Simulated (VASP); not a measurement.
Level: PBE GGA, VASP's PBE PAW potentials (set 64) (plane waves; VASP).

VASP input:

**POSCAR**
```
GeSi215
1
   16.4056120506     0.0000000000     0.0000000000
    0.0000000000    16.4056120506     0.0000000000
   -0.0000000000    -0.0000000000    16.4056120506
Si Ge
215 1
Direct
  0.6666670000   0.0000000000   0.0000000000
  0.7500000000   0.0833330000   0.0833330000
  0.8333330000   0.1666670000   0.0000000000
  0.9166670000   0.2500000000   0.0833330000
  0.8333330000   0.0000000000   0.1666670000
  0.9166670000   0.0833330000   0.2500000000
  0.3333330000   0.0000000000   0.0000000000
  0.4166670000   0.0833330000   0.0833330000
  0.5000000000   0.1666670000   0.0000000000
  0.5833330000   0.2500000000   0.0833330000
  0.6666670000   0.3333330000   0.0000000000
  0.7500000000   0.4166670000   0.0833330000
  0.8333330000   0.5000000000   0.0000000000
  0.9166670000   0.5833330000   0.0833330000
  0.5000000000   0.0000000000   0.1666670000
  0.5833330000   0.0833330000   0.2500000000
  0.6666670000   0.1666670000   0.1666670000
  0.7500000000   0.2500000000   0.2500000000
  0.8333330000   0.3333330000   0.1666670000
  0.9166670000   0.4166670000   0.2500000000
  0.6666670000   0.0000000000   0.3333330000
  0.7500000000   0.0833330000   0.4166670000
  0.8333330000   0.1666670000   0.3333330000
  0.9166670000   0.2500000000   0.4166670000
  0.8333330000   0.0000000000   0.5000000000
  0.9166670000   0.0833330000   0.5833330000
  0.0000000000   0.0000000000   0.0000000000
  0.0833330000   0.0833330000   0.0833330000
  0.1666670000   0.1666670000   0.0000000000
  0.2500000000   0.2500000000   0.0833330000
  0.3333330000   0.3333330000   0.0000000000
  0.4166670000   0.4166670000   0.0833330000
  0.5000000000   0.5000000000   0.0000000000
  0.5833330000   0.5833330000   0.0833330000
  0.6666670000   0.6666670000   0.0000000000
  0.7500000000   0.7500000000   0.0833330000
  0.8333330000   0.8333330000   0.0000000000
  0.9166670000   0.9166670000   0.0833330000
  0.1666670000   0.0000000000   0.1666670000
  0.2500000000   0.0833330000   0.2500000000
  0.3333330000   0.1666670000   0.1666670000
  0.4166670000   0.2500000000   0.2500000000
  0.5000000000   0.3333330000   0.1666670000
  0.5833330000   0.4166670000   0.2500000000
  0.6666670000   0.5000000000   0.1666670000
  0.7500000000   0.5833330000   0.2500000000
  0.8333330000   0.6666670000   0.1666670000
  0.9166670000   0.7500000000   0.2500000000
  0.3333330000   0.0000000000   0.3333330000
  0.4166670000   0.0833330000   0.4166670000
  0.5000000000   0.1666670000   0.3333330000
  0.5833330000   0.2500000000   0.4166670000
  0.6666670000   0.3333330000   0.3333330000
  0.7500000000   0.4166670000   0.4166670000
  0.8333330000   0.5000000000   0.3333330000
  0.9166670000   0.5833330000   0.4166670000
  0.5000000000   0.0000000000   0.5000000000
  0.5833330000   0.0833330000   0.5833330000
  0.6666670000   0.1666670000   0.5000000000
  0.7500000000   0.2500000000   0.5833330000
  0.8333330000   0.3333330000   0.5000000000
  0.9166670000   0.4166670000   0.5833330000
  0.6666670000   0.0000000000   0.6666670000
  0.7500000000   0.0833330000   0.7500000000
  0.8333330000   0.1666670000   0.6666670000
  0.9166670000   0.2500000000   0.7500000000
  0.8333330000   0.0000000000   0.8333330000
  0.9166670000   0.0833330000   0.9166670000
  0.0000000000   0.3333330000   0.0000000000
  0.0833330000   0.4166670000   0.0833330000
  0.1666670000   0.5000000000   0.0000000000
  0.2500000000   0.5833330000   0.0833330000
  0.3333330000   0.6666670000   0.0000000000
  0.4166670000   0.7500000000   0.0833330000
  0.5000000000   0.8333330000   0.0000000000
  0.5833330000   0.9166670000   0.0833330000
  0.0000000000   0.1666670000   0.1666670000
  0.0833330000   0.2500000000   0.2500000000
  0.1666670000   0.3333330000   0.1666670000
  0.2500000000   0.4166670000   0.2500000000
  0.3333330000   0.5000000000   0.1666670000
  0.4166670000   0.5833330000   0.2500000000
  0.5000000000   0.6666670000   0.1666670000
  0.5833330000   0.7500000000   0.2500000000
  0.6666670000   0.8333330000   0.1666670000
  0.7500000000   0.9166670000   0.2500000000
  0.0000000000   0.0000000000   0.3333330000
  0.0833330000   0.0833330000   0.4166670000
  0.1666670000   0.1666670000   0.3333330000
  0.2500000000   0.2500000000   0.4166670000
  0.3338750000   0.3357140000   0.3342920000
  0.5017010000   0.4980210000   0.3311110000
  0.5833330000   0.5833330000   0.4166670000
  0.6666670000   0.6666670000   0.3333330000
  0.7500000000   0.7500000000   0.4166670000
  0.8333330000   0.8333330000   0.3333330000
  0.9166670000   0.9166670000   0.4166670000
  0.1666670000   0.0000000000   0.5000000000
  0.2500000000   0.0833330000   0.5833330000
  0.3333330000   0.1666670000   0.5000000000
  0.4166670000   0.2500000000   0.5833330000
  0.4992390000   0.3324480000   0.4983490000
  0.5833330000   0.4166670000   0.5833330000
  0.6666670000   0.5000000000   0.5000000000
  0.7500000000   0.5833330000   0.5833330000
  0.8333330000   0.6666670000   0.5000000000
  0.9166670000   0.7500000000   0.5833330000
  0.3333330000   0.0000000000   0.6666670000
  0.4166670000   0.0833330000   0.7500000000
  0.5000000000   0.1666670000   0.6666670000
  0.5833330000   0.2500000000   0.7500000000
  0.6666670000   0.3333330000   0.6666670000
  0.7500000000   0.4166670000   0.7500000000
  0.8333330000   0.5000000000   0.6666670000
  0.9166670000   0.5833330000   0.7500000000
  0.5000000000   0.0000000000   0.8333330000
  0.5833330000   0.0833330000   0.9166670000
  0.6666670000   0.1666670000   0.8333330000
  0.7500000000   0.2500000000   0.9166670000
  0.8333330000   0.3333330000   0.8333330000
  0.9166670000   0.4166670000   0.9166670000
  0.0000000000   0.6666670000   0.0000000000
  0.0833330000   0.7500000000   0.0833330000
  0.1666670000   0.8333330000   0.0000000000
  0.2500000000   0.9166670000   0.0833330000
  0.0000000000   0.5000000000   0.1666670000
  0.0833330000   0.5833330000   0.2500000000
  0.1666670000   0.6666670000   0.1666670000
  0.2500000000   0.7500000000   0.2500000000
  0.3333330000   0.8333330000   0.1666670000
  0.4166670000   0.9166670000   0.2500000000
  0.0000000000   0.3333330000   0.3333330000
  0.0833330000   0.4166670000   0.4166670000
  0.1666670000   0.5000000000   0.3333330000
  0.2500000000   0.5833330000   0.4166670000
  0.3333330000   0.6666670000   0.3333330000
  0.4166670000   0.7500000000   0.4166670000
  0.5000000000   0.8333330000   0.3333330000
  0.5833330000   0.9166670000   0.4166670000
  0.0000000000   0.1666670000   0.5000000000
  0.0833330000   0.2500000000   0.5833330000
  0.1666670000   0.3333330000   0.5000000000
  0.2500000000   0.4166670000   0.5833330000
  0.3319740000   0.4984430000   0.5025900000
  0.4166670000   0.5833330000   0.5833330000
  0.5000000000   0.6666670000   0.5000000000
  0.5833330000   0.7500000000   0.5833330000
  0.6666670000   0.8333330000   0.5000000000
  0.7500000000   0.9166670000   0.5833330000
  0.0000000000   0.0000000000   0.6666670000
  0.0833330000   0.0833330000   0.7500000000
  0.1666670000   0.1666670000   0.6666670000
  0.2500000000   0.2500000000   0.7500000000
  0.3333330000   0.3333330000   0.6666670000
  0.4166670000   0.4166670000   0.7500000000
  0.5000000000   0.5000000000   0.6666670000
  0.5833330000   0.5833330000   0.7500000000
  0.6666670000   0.6666670000   0.6666670000
  0.7500000000   0.7500000000   0.7500000000
  0.8333330000   0.8333330000   0.6666670000
  0.9166670000   0.9166670000   0.7500000000
  0.1666670000   0.0000000000   0.8333330000
  0.2500000000   0.0833330000   0.9166670000
  0.3333330000   0.1666670000   0.8333330000
  0.4166670000   0.2500000000   0.9166670000
  0.5000000000   0.3333330000   0.8333330000
  0.5833330000   0.4166670000   0.9166670000
  0.6666670000   0.5000000000   0.8333330000
  0.7500000000   0.5833330000   0.9166670000
  0.8333330000   0.6666670000   0.8333330000
  0.9166670000   0.7500000000   0.9166670000
  0.0000000000   0.8333330000   0.1666670000
  0.0833330000   0.9166670000   0.2500000000
  0.0000000000   0.6666670000   0.3333330000
  0.0833330000   0.7500000000   0.4166670000
  0.1666670000   0.8333330000   0.3333330000
  0.2500000000   0.9166670000   0.4166670000
  0.0000000000   0.5000000000   0.5000000000
  0.0833330000   0.5833330000   0.5833330000
  0.1666670000   0.6666670000   0.5000000000
  0.2500000000   0.7500000000   0.5833330000
  0.3333330000   0.8333330000   0.5000000000
  0.4166670000   0.9166670000   0.5833330000
  0.0000000000   0.3333330000   0.6666670000
  0.0833330000   0.4166670000   0.7500000000
  0.1666670000   0.5000000000   0.6666670000
  0.2500000000   0.5833330000   0.7500000000
  0.3333330000   0.6666670000   0.6666670000
  0.4166670000   0.7500000000   0.7500000000
  0.5000000000   0.8333330000   0.6666670000
  0.5833330000   0.9166670000   0.7500000000
  0.0000000000   0.1666670000   0.8333330000
  0.0833330000   0.2500000000   0.9166670000
  0.1666670000   0.3333330000   0.8333330000
  0.2500000000   0.4166670000   0.9166670000
  0.3333330000   0.5000000000   0.8333330000
  0.4166670000   0.5833330000   0.9166670000
  0.5000000000   0.6666670000   0.8333330000
  0.5833330000   0.7500000000   0.9166670000
  0.6666670000   0.8333330000   0.8333330000
  0.7500000000   0.9166670000   0.9166670000
  0.0000000000   0.8333330000   0.5000000000
  0.0833330000   0.9166670000   0.5833330000
  0.0000000000   0.6666670000   0.6666670000
  0.0833330000   0.7500000000   0.7500000000
  0.1666670000   0.8333330000   0.6666670000
  0.2500000000   0.9166670000   0.7500000000
  0.0000000000   0.5000000000   0.8333330000
  0.0833330000   0.5833330000   0.9166670000
  0.1666670000   0.6666670000   0.8333330000
  0.2500000000   0.7500000000   0.9166670000
  0.3333330000   0.8333330000   0.8333330000
  0.4166670000   0.9166670000   0.9166670000
  0.0000000000   0.8333330000   0.8333330000
  0.0833330000   0.9166670000   0.9166670000
  0.4165000000   0.4154730000   0.4157470000
```

**INCAR**
```
! general
SYSTEM =GeSi215
PREC   =Normal
ENCUT  =400
LREAL  =Auto
LASPH  =.TRUE.
ISYM   =0

! electronic loop
EDIFF  =1E-5
NELM   =100
NELMIN =4
ALGO   =Fast
LMAXMIX=4

! smearing
ISMEAR =0
SIGMA  =0.05

! functional
GGA    =PE

! ions
IBRION =2
NSW    =50
ISIF   =2
EDIFFG =-0.03

! output
LWAVE  =.FALSE.
LCHARG =.FALSE.
```

KPOINTS:
```
kpoints
0
gamma
 1 1 1
0 0 0
```

POTCAR, in this order: Si Ge (PBE.64 set). Program: vasp_gam.

Question: What will the output report for the largest plane-wave count, FFT grid (NGX, NGY, NGZ)?

Answer: 
| Property | Value |
|---|---|
| largest plane-wave count | 40135 |
| FFT grid (NGX, NGY, NGZ) | 80 × 80 × 80 |

The cell is a supercell with a defect, built from Si (diamond): Ge_Si. The run is not spin-polarised, so no state with unpaired spins was tried.
